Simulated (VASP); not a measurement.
# TiCo under strain

Aim: follow the pressure of TiCo through compression, expansion and shear. All runs use PBEsol. Left out of this account: 1 further run (self-consistent run: a reference on another mesh). The start is a computed cell from the Materials Project.

Calculated with VASP 6.6.1; PBEsol, spin-polarised from a ferromagnetic start; plane waves and PAW (Ti_sv, Co).

Report form: the programs' logs are mostly left out.

### Step 1. Set-up

Symmetry: Pm-3m, No. 221, cubic system. Conventional cell: a = 2.986 Å, b = 2.986 Å, c = 2.986 Å, α = 90.00°, β = 90.00°, γ = 90.00°. Ti has 8 Co at 2.59 Å nearest. Nearest to Co lie 8 Ti at 2.59 Å. Farther neighbours are not listed.

As a file:

```cif
data_structure
_symmetry_space_group_name_H-M 'P 1'
_symmetry_Int_Tables_number 1
_cell_length_a 2.9861
_cell_length_b 2.9861
_cell_length_c 2.9861
_cell_angle_alpha 90.000
_cell_angle_beta 90.000
_cell_angle_gamma 90.000
_cell_volume 26.63
loop_
_atom_site_label
_atom_site_type_symbol
_atom_site_fract_x
_atom_site_fract_y
_atom_site_fract_z
_atom_site_occupancy
Ti1 Ti 0.00000 0.00000 0.00000 1
Co2 Co 0.50000 0.50000 0.50000 1
```

### Step 2. Bands, cell as listed

The mesh alone shows little of the dispersion and can miss band extrema, so KPOINTS_OPT adds a path through the symmetry points after the self-consistent cycle. PBEsol restores the gradient expansion of exchange and is tuned for the cells of solids.

File INCAR:

```
SYSTEM = TiCo
PREC = Accurate
ENCUT = 400
EDIFF = 1E-06
NELM = 100
ISMEAR = -1
SIGMA = 0.05
LREAL = .FALSE.
ALGO = Normal
GGA = PS
NBANDS = 25
ISPIN = 2
MAGMOM = 1 2
LASPH = .TRUE.
LMAXMIX = 4
LORBIT = 11
LWAVE = .FALSE.
LCHARG = .FALSE.
KPAR = 2
```

File POSCAR:

```
TiCo
1.0
    2.9861109900      0.0000000000      0.0000000000
    0.0000000000      2.9861109900      0.0000000000
    0.0000000000      0.0000000000      2.9861109900
Ti Co
1 1
Direct
    0.0000000000      0.0000000000      0.0000000000
    0.5000000000      0.5000000000      0.5000000000
```

File KPOINTS:

```
Automatic mesh
0
Gamma
13 13 13
0 0 0
```

File KPOINTS_OPT:

```
Line mode
16
Line-mode
Reciprocal
  0.00000000   0.00000000   0.00000000 GAMMA
  0.00000000   0.50000000   0.00000000 X

  0.00000000   0.50000000   0.00000000 X
  0.50000000   0.50000000   0.00000000 M

  0.50000000   0.50000000   0.00000000 M
  0.00000000   0.00000000   0.00000000 GAMMA

  0.00000000   0.00000000   0.00000000 GAMMA
  0.50000000   0.50000000   0.50000000 R

  0.50000000   0.50000000   0.50000000 R
  0.00000000   0.50000000   0.00000000 X

  0.50000000   0.50000000   0.00000000 M
  0.50000000   0.50000000   0.50000000 R
```

The projector-augmented-wave data sets are Ti_sv and Co (PBE family, release 64).

Run with:

```console
mpirun -np 2 vasp_std
```

The job ended after 48 s (2 MPI ranks of Intel Xeon Platinum 8259CL at 2.50GHz (Skylake/Cascade Lake), shared host; peak memory 0.4 GiB; 94 s of CPU time).

The magnetic state follows from one typed start and may not be the lowest. The PAW data sets were made with PBE, which is usual practice but a small mismatch for other functionals. At this level the cell is under a tension of 8.6 GPa, so at these settings it is away from equilibrium.

This step gave:

| Quantity | Value |
| --- | --- |
| SCF cycles | 19 |
| electrons | 21 |
| bands | 25 |
| irreducible k-points | 84 |
| symmetry operations | 48 |
| free energy (TOTEN) | -16.87 eV |
| energy at zero smearing | -16.86 eV |
| Fermi energy | 9.758 eV |
| pressure | -8.560 GPa |
| moment of the cell, from the last line of the log | 0.8162 μB |
| metallic | yes |

Spin moment in the PAW sphere by atom:

| atom | spin moment in the PAW sphere (μB) |
| --- | --- |
| Ti1 | -0.021 |
| Co2 | 0.871 |

Spin up. Electronic bands along the path, in eV, zero at the Fermi level; # counts the bands kept:

| point | #4 | #5 | #6 | #7 | #8 | #9 | #10 | #11 |
| --- | --- | --- | --- | --- | --- | --- | --- | --- |
| Γ | -1.82 | -1.82 | -1.82 | 0.52 | 0.52 | 2.70 | 2.70 | 2.70 |
| 0.53 of the way | -1.89 | -1.89 | -1.63 | -0.05 | 0.51 | 1.44 | 1.44 | 2.47 |
| X | -1.93 | -1.93 | -1.46 | -0.71 | -0.52 | 0.68 | 0.68 | 2.26 |
| 0.53 of the way | -2.36 | -2.26 | -1.24 | -0.84 | 0.50 | 1.14 | 1.79 | 2.39 |
| M | -2.68 | -1.38 | -0.70 | 0.63 | 0.63 | 1.12 | 2.48 | 2.48 |
| 0.47 of the way | -2.29 | -2.11 | -1.82 | 0.22 | 0.63 | 0.69 | 1.49 | 2.54 |
| Γ | -1.82 | -1.82 | -1.82 | 0.52 | 0.52 | 2.70 | 2.70 | 2.70 |
| 0.53 of the way | -2.60 | -2.49 | -2.49 | 0.36 | 0.36 | 1.59 | 1.59 | 2.13 |
| R | -2.08 | -2.08 | -2.08 | -1.35 | -1.35 | 3.20 | 3.20 | 6.90 |
| 0.47 of the way | -2.64 | -2.41 | -1.45 | -0.93 | -0.01 | 1.39 | 2.42 | 4.02 |
| X | -1.93 | -1.93 | -1.46 | -0.71 | -0.52 | 0.68 | 0.68 | 2.26 |
| jump to M | -2.68 | -1.38 | -0.70 | 0.63 | 0.63 | 1.12 | 2.48 | 2.48 |
| 0.53 of the way | -2.77 | -1.36 | -1.18 | -1.18 | -0.79 | 1.99 | 3.17 | 5.29 |
| R | -2.08 | -2.08 | -2.08 | -1.35 | -1.35 | 3.20 | 3.20 | 6.90 |

Of the projections kept (Ti, Co), the largest for each band there; the rest of the weight can lie on other orbitals:

| point | #4 | #5 | #6 | #7 | #8 | #9 | #10 | #11 |
| --- | --- | --- | --- | --- | --- | --- | --- | --- |
| Γ | Co 0.91 | Co 0.91 | Co 0.91 | Ti 0.64 | Ti 0.64 | Ti 0.89 | Ti 0.89 | Ti 0.89 |
| X | Co 0.99 | Co 0.99 | Co 1.00 | Ti 1.00 | Co 0.95 | Ti 0.93 | Ti 0.93 | Ti 1.00 |
| M | Co 0.81 | Co 1.00 | Co 0.77 | Co 0.60 | Co 0.60 | Ti 0.67 | Ti 0.75 | Ti 0.75 |
| Γ | Co 0.91 | Co 0.91 | Co 0.91 | Ti 0.64 | Ti 0.64 | Ti 0.89 | Ti 0.89 | Ti 0.89 |
| R | Ti 0.76 | Ti 0.76 | Ti 0.76 | Co 1.00 | Co 1.00 | Ti 1.00 | Ti 1.00 | Co 1.00 |
| X | Co 0.99 | Co 0.99 | Co 1.00 | Ti 1.00 | Co 0.95 | Ti 0.93 | Ti 0.93 | Ti 1.00 |

Spin down. Electronic bands along the path, in eV, zero at the Fermi level; # counts the bands kept:

| point | #3 | #4 | #5 | #6 | #7 | #8 | #9 | #10 |
| --- | --- | --- | --- | --- | --- | --- | --- | --- |
| Γ | -3.53 | -1.27 | -1.27 | -1.27 | 1.01 | 1.01 | 2.80 | 2.80 |
| 0.53 of the way | -2.90 | -1.33 | -1.33 | -1.04 | 0.27 | 1.11 | 1.49 | 1.49 |
| X | -1.92 | -1.34 | -1.34 | -0.82 | -0.79 | 0.53 | 0.68 | 0.68 |
| 0.53 of the way | -1.87 | -1.79 | -1.59 | -1.08 | 0.16 | 0.61 | 1.43 | 1.95 |
| M | -2.25 | -2.25 | -0.08 | 0.24 | 0.63 | 0.63 | 1.30 | 2.67 |
| 0.47 of the way | -2.26 | -1.81 | -1.51 | -1.25 | 0.64 | 0.74 | 1.08 | 1.54 |
| Γ | -3.53 | -1.27 | -1.27 | -1.27 | 1.01 | 1.01 | 2.80 | 2.80 |
| 0.53 of the way | -2.21 | -2.19 | -2.02 | -2.02 | 0.87 | 0.87 | 1.69 | 1.69 |
| R | -2.26 | -2.07 | -2.07 | -2.07 | -0.05 | -0.05 | 3.16 | 3.16 |
| 0.47 of the way | -2.20 | -2.18 | -1.89 | -1.41 | 0.16 | 0.55 | 1.46 | 2.52 |
| X | -1.92 | -1.34 | -1.34 | -0.82 | -0.79 | 0.53 | 0.68 | 0.68 |
| jump to M | -2.25 | -2.25 | -0.08 | 0.24 | 0.63 | 0.63 | 1.30 | 2.67 |
| 0.53 of the way | -2.36 | -2.36 | -1.10 | -1.10 | -0.06 | 0.21 | 2.07 | 3.13 |
| R | -2.26 | -2.07 | -2.07 | -2.07 | -0.05 | -0.05 | 3.16 | 3.16 |

Of the projections kept (Ti, Co), the largest for each band there; the rest of the weight can lie on other orbitals:

| point | #3 | #4 | #5 | #6 | #7 | #8 | #9 | #10 |
| --- | --- | --- | --- | --- | --- | --- | --- | --- |
| Γ | Co 0.64 | Co 0.88 | Co 0.88 | Co 0.88 | Ti 0.53 | Ti 0.53 | Ti 0.85 | Ti 0.85 |
| X | Co 1.00 | Co 0.98 | Co 0.98 | Co 1.00 | Ti 1.00 | Co 0.97 | Ti 0.93 | Ti 0.93 |
| M | Co 0.77 | Co 0.77 | Co 1.00 | Co 0.81 | Co 0.60 | Co 0.60 | Ti 0.63 | Ti 0.70 |
| Γ | Co 0.64 | Co 0.88 | Co 0.88 | Co 0.88 | Ti 0.53 | Ti 0.53 | Ti 0.85 | Ti 0.85 |
| R | Co 0.93 | Ti 0.76 | Ti 0.76 | Ti 0.76 | Co 1.00 | Co 1.00 | Ti 1.00 | Ti 1.00 |
| X | Co 1.00 | Co 0.98 | Co 0.98 | Co 1.00 | Ti 1.00 | Co 0.97 | Ti 0.93 | Ti 0.93 |

There is no gap at this level.

### Step 3. Bands, volume times 1.04

The cell is expanded evenly, with fractional positions held.

INCAR is that of step 2.

File POSCAR:

```
TiCo
1.0
    3.0254064304      0.0000000000      0.0000000000
    0.0000000000      3.0254064304      0.0000000000
    0.0000000000      0.0000000000      3.0254064304
Ti Co
1 1
Direct
    0.0000000000      0.0000000000      0.0000000000
    0.5000000000      0.5000000000      0.5000000000
```

KPOINTS is that of step 2.

KPOINTS_OPT is that of step 2.

Run with:

```console
mpirun -np 2 vasp_std
```

The job ended after 49 s (2 MPI ranks; peak memory 0.4 GiB; 96 s of CPU time).

Numbers from this step:

| Quantity | Value |
| --- | --- |
| SCF cycles | 18 |
| free energy (TOTEN) | -16.80 eV |
| energy at zero smearing | -16.79 eV |
| Fermi energy | 9.262 eV |
| pressure | -13.81 GPa |
| moment of the cell, from the last line of the log | 0.8533 μB |

Spin moment in the PAW sphere by atom:

| atom | spin moment in the PAW sphere (μB) |
| --- | --- |
| Ti1 | -0.049 |
| Co2 | 0.950 |

Spin up. The electronic bands at the labelled points (eV, zero at the Fermi level; # counts the bands kept):

| point | #4 | #5 | #6 | #7 | #8 | #9 | #10 | #11 |
| --- | --- | --- | --- | --- | --- | --- | --- | --- |
| Γ | -1.79 | -1.79 | -1.79 | 0.47 | 0.47 | 2.57 | 2.57 | 2.57 |
| 0.47 of the way | -1.85 | -1.85 | -1.65 | 0.07 | 0.50 | 1.58 | 1.58 | 2.40 |
| X | -1.90 | -1.90 | -1.46 | -0.63 | -0.62 | 0.67 | 0.67 | 2.17 |
| 0.53 of the way | -2.30 | -2.20 | -1.23 | -0.90 | 0.50 | 1.07 | 1.70 | 2.28 |
| M | -2.59 | -1.43 | -0.75 | 0.58 | 0.58 | 1.06 | 2.35 | 2.35 |
| 0.47 of the way | -2.23 | -2.07 | -1.80 | 0.18 | 0.57 | 0.68 | 1.44 | 2.41 |
| Γ | -1.79 | -1.79 | -1.79 | 0.47 | 0.47 | 2.57 | 2.57 | 2.57 |
| 0.47 of the way | -2.31 | -2.31 | -2.24 | 0.47 | 0.47 | 1.49 | 1.49 | 1.55 |
| R | -1.96 | -1.96 | -1.96 | -1.40 | -1.40 | 3.06 | 3.06 | 6.57 |
| 0.53 of the way | -2.52 | -2.29 | -1.45 | -0.93 | 0.14 | 1.01 | 2.24 | 3.27 |
| X | -1.90 | -1.90 | -1.46 | -0.63 | -0.62 | 0.67 | 0.67 | 2.17 |
| jump to M | -2.59 | -1.43 | -0.75 | 0.58 | 0.58 | 1.06 | 2.35 | 2.35 |
| 0.53 of the way | -2.69 | -1.42 | -1.14 | -1.14 | -0.84 | 1.90 | 3.03 | 5.06 |
| R | -1.96 | -1.96 | -1.96 | -1.40 | -1.40 | 3.06 | 3.06 | 6.57 |

Of the projections kept (Ti, Co), the largest for each band there; the rest of the weight can lie on other orbitals:

| point | #4 | #5 | #6 | #7 | #8 | #9 | #10 | #11 |
| --- | --- | --- | --- | --- | --- | --- | --- | --- |
| Γ | Co 0.91 | Co 0.91 | Co 0.91 | Ti 0.65 | Ti 0.65 | Ti 0.89 | Ti 0.89 | Ti 0.89 |
| X | Co 0.99 | Co 0.99 | Co 1.00 | Ti 1.00 | Co 0.95 | Ti 0.94 | Ti 0.94 | Ti 1.00 |
| M | Co 0.82 | Co 1.00 | Co 0.76 | Co 0.60 | Co 0.60 | Ti 0.68 | Ti 0.76 | Ti 0.76 |
| Γ | Co 0.91 | Co 0.91 | Co 0.91 | Ti 0.65 | Ti 0.65 | Ti 0.89 | Ti 0.89 | Ti 0.89 |
| R | Ti 0.77 | Ti 0.77 | Ti 0.77 | Co 1.00 | Co 1.00 | Ti 1.00 | Ti 1.00 | Co 1.00 |
| X | Co 0.99 | Co 0.99 | Co 1.00 | Ti 1.00 | Co 0.95 | Ti 0.94 | Ti 0.94 | Ti 1.00 |

Spin down. The electronic bands at the labelled points (eV, zero at the Fermi level; # counts the bands kept):

| point | #3 | #4 | #5 | #6 | #7 | #8 | #9 | #10 |
| --- | --- | --- | --- | --- | --- | --- | --- | --- |
| Γ | -3.32 | -1.19 | -1.19 | -1.19 | 0.98 | 0.98 | 2.65 | 2.65 |
| 0.47 of the way | -2.84 | -1.24 | -1.24 | -1.01 | 0.44 | 1.09 | 1.62 | 1.62 |
| X | -1.76 | -1.26 | -1.26 | -0.76 | -0.73 | 0.52 | 0.65 | 0.65 |
| 0.53 of the way | -1.76 | -1.69 | -1.48 | -1.05 | 0.19 | 0.59 | 1.35 | 1.86 |
| M | -2.12 | -2.12 | -0.02 | 0.26 | 0.57 | 0.57 | 1.24 | 2.54 |
| 0.47 of the way | -2.13 | -1.70 | -1.42 | -1.18 | 0.62 | 0.72 | 1.05 | 1.47 |
| Γ | -3.32 | -1.19 | -1.19 | -1.19 | 0.98 | 0.98 | 2.65 | 2.65 |
| 0.47 of the way | -2.26 | -1.77 | -1.77 | -1.74 | 0.93 | 0.93 | 1.59 | 1.59 |
| R | -2.16 | -1.97 | -1.97 | -1.97 | 0.01 | 0.01 | 2.99 | 2.99 |
| 0.53 of the way | -2.04 | -2.02 | -1.73 | -1.34 | 0.23 | 0.61 | 1.07 | 2.33 |
| X | -1.76 | -1.26 | -1.26 | -0.76 | -0.73 | 0.52 | 0.65 | 0.65 |
| jump to M | -2.12 | -2.12 | -0.02 | 0.26 | 0.57 | 0.57 | 1.24 | 2.54 |
| 0.53 of the way | -2.23 | -2.23 | -1.07 | -1.07 | -0.01 | 0.24 | 1.96 | 2.96 |
| R | -2.16 | -1.97 | -1.97 | -1.97 | 0.01 | 0.01 | 2.99 | 2.99 |

Of the projections kept (Ti, Co), the largest for each band there; the rest of the weight can lie on other orbitals:

| point | #3 | #4 | #5 | #6 | #7 | #8 | #9 | #10 |
| --- | --- | --- | --- | --- | --- | --- | --- | --- |
| Γ | Co 0.63 | Co 0.88 | Co 0.88 | Co 0.88 | Ti 0.53 | Ti 0.53 | Ti 0.85 | Ti 0.85 |
| X | Co 1.00 | Co 0.99 | Co 0.99 | Co 1.00 | Ti 1.00 | Co 0.97 | Ti 0.94 | Ti 0.94 |
| M | Co 0.77 | Co 0.77 | Co 1.00 | Co 0.82 | Co 0.59 | Co 0.59 | Ti 0.63 | Ti 0.70 |
| Γ | Co 0.63 | Co 0.88 | Co 0.88 | Co 0.88 | Ti 0.53 | Ti 0.53 | Ti 0.85 | Ti 0.85 |
| R | Co 0.94 | Ti 0.77 | Ti 0.77 | Ti 0.77 | Co 1.00 | Co 1.00 | Ti 1.00 | Ti 1.00 |
| X | Co 1.00 | Co 0.99 | Co 0.99 | Co 1.00 | Ti 1.00 | Co 0.97 | Ti 0.94 | Ti 0.94 |

 The pressure is -13.81 GPa.

For the pressure, step 2 gave -8.56 GPa; this run, with cell volume +4.0 %, gives -13.8 GPa.

### Step 4. Bands, volume times 1.08

INCAR is that of step 3.

File POSCAR:

```
TiCo
1.0
    3.0637067802      0.0000000000      0.0000000000
    0.0000000000      3.0637067802      0.0000000000
    0.0000000000      0.0000000000      3.0637067802
Ti Co
1 1
Direct
    0.0000000000      0.0000000000      0.0000000000
    0.5000000000      0.5000000000      0.5000000000
```

KPOINTS is that of step 3.

KPOINTS_OPT is that of step 3.

Run with:

```console
mpirun -np 2 vasp_std
```

Run time: 50 s. Hardware: 2 MPI ranks; peak memory 0.41 GiB; 98 s of CPU time.

This step gave:

* free energy (TOTEN): -16.70 eV
* energy at zero smearing: -16.69 eV
* Fermi energy: 8.801 eV
* pressure: -18.04 GPa
* moment of the cell, from the last line of the log: 0.8747 μB

Spin moment in the PAW sphere by atom:

| atom | spin moment in the PAW sphere (μB) |
| --- | --- |
| Ti1 | -0.08 |
| Co2 | 1.02 |

Spin up. The electronic bands at the labelled points (eV, zero at the Fermi level; # counts the bands kept):

| point | #4 | #5 | #6 | #7 | #8 | #9 | #10 | #11 |
| --- | --- | --- | --- | --- | --- | --- | --- | --- |
| Γ | -1.76 | -1.76 | -1.76 | 0.44 | 0.44 | 2.45 | 2.45 | 2.45 |
| 0.47 of the way | -1.82 | -1.82 | -1.63 | 0.07 | 0.45 | 1.52 | 1.52 | 2.30 |
| X | -1.88 | -1.88 | -1.45 | -0.70 | -0.55 | 0.66 | 0.66 | 2.08 |
| 0.47 of the way | -2.17 | -2.03 | -1.44 | -0.92 | 0.32 | 0.99 | 1.47 | 2.16 |
| M | -2.51 | -1.47 | -0.79 | 0.54 | 0.54 | 1.01 | 2.23 | 2.23 |
| 0.47 of the way | -2.17 | -2.04 | -1.77 | 0.15 | 0.53 | 0.67 | 1.39 | 2.29 |
| Γ | -1.76 | -1.76 | -1.76 | 0.44 | 0.44 | 2.45 | 2.45 | 2.45 |
| 0.47 of the way | -2.25 | -2.25 | -2.18 | 0.43 | 0.43 | 1.43 | 1.43 | 1.48 |
| R | -1.85 | -1.85 | -1.85 | -1.45 | -1.45 | 2.93 | 2.93 | 6.27 |
| 0.47 of the way | -2.51 | -2.32 | -1.33 | -1.03 | -0.05 | 1.30 | 2.20 | 3.64 |
| X | -1.88 | -1.88 | -1.45 | -0.70 | -0.55 | 0.66 | 0.66 | 2.08 |
| jump to M | -2.51 | -1.47 | -0.79 | 0.54 | 0.54 | 1.01 | 2.23 | 2.23 |
| 0.47 of the way | -2.59 | -1.46 | -0.88 | -0.88 | -0.84 | 1.63 | 2.89 | 4.41 |
| R | -1.85 | -1.85 | -1.85 | -1.45 | -1.45 | 2.93 | 2.93 | 6.27 |

Of the projections kept (Ti, Co), the largest for each band there; the rest of the weight can lie on other orbitals:

| point | #4 | #5 | #6 | #7 | #8 | #9 | #10 | #11 |
| --- | --- | --- | --- | --- | --- | --- | --- | --- |
| Γ | Co 0.92 | Co 0.92 | Co 0.92 | Ti 0.66 | Ti 0.66 | Ti 0.89 | Ti 0.89 | Ti 0.89 |
| X | Co 0.99 | Co 0.99 | Co 1.00 | Co 0.96 | Ti 1.00 | Ti 0.94 | Ti 0.94 | Ti 1.00 |
| M | Co 0.83 | Co 1.00 | Co 0.76 | Co 0.60 | Co 0.60 | Ti 0.68 | Ti 0.76 | Ti 0.76 |
| Γ | Co 0.92 | Co 0.92 | Co 0.92 | Ti 0.66 | Ti 0.66 | Ti 0.89 | Ti 0.89 | Ti 0.89 |
| R | Ti 0.78 | Ti 0.78 | Ti 0.78 | Co 1.00 | Co 1.00 | Ti 1.00 | Ti 1.00 | Co 1.00 |
| X | Co 0.99 | Co 0.99 | Co 1.00 | Co 0.96 | Ti 1.00 | Ti 0.94 | Ti 0.94 | Ti 1.00 |

Spin down. The electronic bands at the labelled points (eV, zero at the Fermi level; # counts the bands kept):

| point | #3 | #4 | #5 | #6 | #7 | #8 | #9 | #10 |
| --- | --- | --- | --- | --- | --- | --- | --- | --- |
| Γ | -3.13 | -1.12 | -1.12 | -1.12 | 0.95 | 0.95 | 2.52 | 2.52 |
| 0.47 of the way | -2.67 | -1.17 | -1.17 | -0.95 | 0.44 | 1.06 | 1.54 | 1.54 |
| X | -1.62 | -1.18 | -1.18 | -0.71 | -0.69 | 0.52 | 0.62 | 0.62 |
| 0.47 of the way | -1.58 | -1.51 | -1.47 | -1.20 | 0.22 | 0.39 | 1.26 | 1.60 |
| M | -2.00 | -2.00 | 0.03 | 0.27 | 0.51 | 0.51 | 1.18 | 2.41 |
| 0.47 of the way | -2.02 | -1.61 | -1.34 | -1.10 | 0.60 | 0.69 | 1.01 | 1.39 |
| Γ | -3.13 | -1.12 | -1.12 | -1.12 | 0.95 | 0.95 | 2.52 | 2.52 |
| 0.47 of the way | -2.14 | -1.67 | -1.67 | -1.65 | 0.90 | 0.90 | 1.51 | 1.51 |
| R | -2.06 | -1.88 | -1.88 | -1.88 | 0.05 | 0.05 | 2.83 | 2.83 |
| 0.47 of the way | -1.99 | -1.92 | -1.72 | -1.31 | 0.22 | 0.54 | 1.32 | 2.26 |
| X | -1.62 | -1.18 | -1.18 | -0.71 | -0.69 | 0.52 | 0.62 | 0.62 |
| jump to M | -2.00 | -2.00 | 0.03 | 0.27 | 0.51 | 0.51 | 1.18 | 2.41 |
| 0.47 of the way | -2.10 | -2.10 | -0.83 | -0.83 | 0.04 | 0.27 | 1.70 | 2.79 |
| R | -2.06 | -1.88 | -1.88 | -1.88 | 0.05 | 0.05 | 2.83 | 2.83 |

Of the projections kept (Ti, Co), the largest for each band there; the rest of the weight can lie on other orbitals:

| point | #3 | #4 | #5 | #6 | #7 | #8 | #9 | #10 |
| --- | --- | --- | --- | --- | --- | --- | --- | --- |
| Γ | Co 0.63 | Co 0.88 | Co 0.88 | Co 0.88 | Ti 0.52 | Ti 0.52 | Ti 0.85 | Ti 0.85 |
| X | Co 1.00 | Co 0.99 | Co 0.99 | Co 1.00 | Ti 1.00 | Co 0.98 | Ti 0.94 | Ti 0.94 |
| M | Co 0.77 | Co 0.77 | Co 1.00 | Co 0.83 | Co 0.59 | Co 0.59 | Ti 0.63 | Ti 0.70 |
| Γ | Co 0.63 | Co 0.88 | Co 0.88 | Co 0.88 | Ti 0.52 | Ti 0.52 | Ti 0.85 | Ti 0.85 |
| R | Co 0.94 | Ti 0.78 | Ti 0.78 | Ti 0.78 | Co 1.00 | Co 1.00 | Ti 1.00 | Ti 1.00 |
| X | Co 1.00 | Co 0.99 | Co 0.99 | Co 1.00 | Ti 1.00 | Co 0.98 | Ti 0.94 | Ti 0.94 |

 The pressure is -18.04 GPa.

For the pressure, step 2 gave -8.56 GPa; this run, with cell volume +8.0 %, gives -18.0 GPa.

[end of part 1 of 3]

[Lines on the potential files, build, host, timing and source positions are cut from VASP's logs without a mark.]

[Logs are printed without paths, hosts, clocks, repeated set-up lines and the standing remarks that a program may print on its own settings, such as how far it seeks lower states.]

[Hosts, paths, dates, database ids (printed as entryN), source tags and the programs' standing remarks are cut or masked in the printed files.]

[A measured line is paired with the nearest computed mode of its activity, which favours agreement.]

[In band tables of VASP the shares of atoms and orbitals are scaled to a sum of 1 inside the atoms' spheres.]
